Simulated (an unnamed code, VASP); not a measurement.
## Two plane-wave programs on Li12YAl3H24 (a cell with a defect)

File POSCAR:

```
Li12YAl3H24
1.0
   -4.0355850000     -2.3299460861      6.3420000000
    4.0355850000     -2.3299460861      6.3420000000
    0.0000000000      4.6598921722      6.3420000000
Li Y Al H
12 1 3 24
Direct
    0.1798460396      0.8527034730      0.3751614031
    0.6912451564      0.3789175221      0.8739762124
    0.3751614031      0.1798460396      0.8527034730
    0.8739762124      0.6912451564      0.3789175221
    0.8527034730      0.3751614031      0.1798460396
    0.3789175221      0.8739762124      0.6912451564
    0.3201539604      0.6472965270      0.1248385969
    0.8087548436      0.1210824779      0.6260237876
    0.1248385969      0.3201539604      0.6472965270
    0.6260237876      0.8087548436      0.1210824779
    0.6472965270      0.1248385969      0.3201539604
    0.1210824779      0.6260237876      0.8087548436
    0.2500000000      0.2500000000      0.2500000000
    0.7500000000      0.7500000000      0.7500000000
   -0.0026984777     -0.0026984777     -0.0026984777
    0.5026984777      0.5026984777      0.5026984777
    0.7307584573      0.5664178060      0.3580936795
    0.2149509687      0.0675723543      0.8575932581
    0.3580936795      0.7307584573      0.5664178060
    0.8575932581      0.2149509687      0.0675723543
    0.5664178060      0.3580936795      0.7307584573
    0.0675723543      0.8575932581      0.2149509687
    0.7692415427      0.9335821940      0.1419063205
    0.2850490313      0.4324276457      0.6424067419
    0.1419063205      0.7692415427      0.9335821940
    0.6424067419      0.2850490313      0.4324276457
    0.9335821940      0.1419063205      0.7692415427
    0.4324276457      0.6424067419      0.2850490313
    0.0009507433      0.1460089744      0.3731947769
    0.5261985054      0.6892008479      0.8700740457
    0.3731947769      0.0009507433      0.1460089744
    0.8700740457      0.5261985054      0.6892008479
    0.1460089744      0.3731947769      0.0009507433
    0.6892008479      0.8700740457      0.5261985054
    0.4990492567      0.3539910256      0.1268052231
    0.9738014946      0.8107991521      0.6299259543
    0.1268052231      0.4990492567      0.3539910256
    0.6299259543      0.9738014946      0.8107991521
    0.3539910256      0.1268052231      0.4990492567
    0.8107991521      0.6299259543      0.9738014946
```

The input INCAR.step1:

```
SYSTEM = Li12YAl3H24
PREC = Accurate ; ENCUT = 520
ISMEAR = -1 ; SIGMA = 0.01
LREAL = Auto ; LASPH = .True.
NELM = 60 ; NBANDS = 66
GGA = PE ; ALGO = Normal
EDIFF = 1E-4 ; LWAVE = .True.
LCHARG = .False.
```

INCAR.step2

```
SYSTEM = Li12YAl3H24
PREC = Accurate ; ENCUT = 520
EDIFF = 1E-8 ; ISMEAR = -1
SIGMA = 0.01 ; LREAL = Auto
LASPH = .True. ; NELM = 60
ALGO = Normal ; ISIF = 2
LWAVE = .False. ; LCHARG = .False.
METAGGA = R2SCAN ; LMIXTAU = .True.
LEFG = .True. ; NBANDS = 66
ISTART = 1
```

File KPOINTS:

```
regular mesh
0
Gamma
  3 3 3
  0 0 0
```

Input for the unnamed code:

```yaml
crystal:
  lattice:
    - [-4.035585, -2.3299460861, 6.342]
    - [4.035585, -2.3299460861, 6.342]
    - [0.0, 4.6598921722, 6.342]
  atoms:
    - { symbol: Li, position: [0.1798460396, 0.852703473, 0.3751614031] }
    - { symbol: Li, position: [0.6912451564, 0.3789175221, 0.8739762124] }
    - { symbol: Li, position: [0.3751614031, 0.1798460396, 0.852703473] }
    - { symbol: Li, position: [0.8739762124, 0.6912451564, 0.3789175221] }
    - { symbol: Li, position: [0.852703473, 0.3751614031, 0.1798460396] }
    - { symbol: Li, position: [0.3789175221, 0.8739762124, 0.6912451564] }
    - { symbol: Li, position: [0.3201539604, 0.647296527, 0.1248385969] }
    - { symbol: Li, position: [0.8087548436, 0.1210824779, 0.6260237876] }
    - { symbol: Li, position: [0.1248385969, 0.3201539604, 0.647296527] }
    - { symbol: Li, position: [0.6260237876, 0.8087548436, 0.1210824779] }
    - { symbol: Li, position: [0.647296527, 0.1248385969, 0.3201539604] }
    - { symbol: Li, position: [0.1210824779, 0.6260237876, 0.8087548436] }
    - { symbol: "Y", position: [0.25, 0.25, 0.25] }
    - { symbol: Al, position: [0.75, 0.75, 0.75] }
    - { symbol: Al, position: [-0.0026984777, -0.0026984777, -0.0026984777] }
    - { symbol: Al, position: [0.5026984777, 0.5026984777, 0.5026984777] }
    - { symbol: H, position: [0.7307584573, 0.566417806, 0.3580936795] }
    - { symbol: H, position: [0.2149509687, 0.0675723543, 0.8575932581] }
    - { symbol: H, position: [0.3580936795, 0.7307584573, 0.566417806] }
    - { symbol: H, position: [0.8575932581, 0.2149509687, 0.0675723543] }
    - { symbol: H, position: [0.566417806, 0.3580936795, 0.7307584573] }
    - { symbol: H, position: [0.0675723543, 0.8575932581, 0.2149509687] }
    - { symbol: H, position: [0.7692415427, 0.933582194, 0.1419063205] }
    - { symbol: H, position: [0.2850490313, 0.4324276457, 0.6424067419] }
    - { symbol: H, position: [0.1419063205, 0.7692415427, 0.933582194] }
    - { symbol: H, position: [0.6424067419, 0.2850490313, 0.4324276457] }
    - { symbol: H, position: [0.933582194, 0.1419063205, 0.7692415427] }
    - { symbol: H, position: [0.4324276457, 0.6424067419, 0.2850490313] }
    - { symbol: H, position: [0.0009507433, 0.1460089744, 0.3731947769] }
    - { symbol: H, position: [0.5261985054, 0.6892008479, 0.8700740457] }
    - { symbol: H, position: [0.3731947769, 0.0009507433, 0.1460089744] }
    - { symbol: H, position: [0.8700740457, 0.5261985054, 0.6892008479] }
    - { symbol: H, position: [0.1460089744, 0.3731947769, 0.0009507433] }
    - { symbol: H, position: [0.6892008479, 0.8700740457, 0.5261985054] }
    - { symbol: H, position: [0.4990492567, 0.3539910256, 0.1268052231] }
    - { symbol: H, position: [0.9738014946, 0.8107991521, 0.6299259543] }
    - { symbol: H, position: [0.1268052231, 0.4990492567, 0.3539910256] }
    - { symbol: H, position: [0.6299259543, 0.9738014946, 0.8107991521] }
    - { symbol: H, position: [0.3539910256, 0.1268052231, 0.4990492567] }
    - { symbol: H, position: [0.8107991521, 0.6299259543, 0.9738014946] }
kpoints:
  mp_grid: { grid: [3, 3, 3] }
scf:
  occupations: { method: fermi_dirac, width: 0.01 }
hamiltonian:
  xc: r2scan
  pseudopotentials: { kind: paw }
output:
  forces: true
  stress: true
  populations: true
  efg:
    quadrupole_moments_barn: { Li: -0.0401, Al: 0.1466, H: 0.00285783 }
    contact_densities: true
  write_density: true
  write_potential: true
  elf: true
  volumetric_format: npy
```

Alike in both runs: task electric field gradients; functional r2SCAN; k mesh 3 × 3 × 3; occupations fermi-dirac, width 0.01 eV; no spin polarisation.

```csv
,VASP,unnamed code
version,VASP 6.6.1,unnamed code
potentials or method,"VASP PAW PBE potentials, release 64 (Li_sv, Y_sv, Al, H)","plane-wave PAW, scalar-relativistic"
plane-wave cutoff (eV),520,500
valence electrons in the cell,80,80
```

```tsv
	VASP	unnamed code	unnamed code less VASP
gap on the k mesh at the Fermi level (eV)	2.85	2.82	-0.030
rms of the force components (eV/Å)	0.048	0.042	-0.0056
Vzz of the field gradient on the site that differs most (V/Å²)	-105.7	-114.1	-8.40
```

Atom by atom the forces differ by 0.014 eV/Å (rms over components). The unnamed code warned: «gradients_without_spin_orbit».

Caveats: the PAW data sets were made with another functional, which shifts forces and pressure a little (VASP). r2SCAN opens gaps a little over a GGA but as a rule still falls short of measured ones.

Time and hardware:

- unnamed code: 33 s of wall time on 1 thread of an Intel Xeon 6975P-C (Granite Rapids), started by `dft run input.yaml --threads 1 --pin off --max-ram 2560MiB --backend cpu --events-out ev --progress --plain --runs-dir out`.

Each run was timed once on a shared host, so it is rough. A run may also have computed things that aren't shown. The unnamed code was a development build.
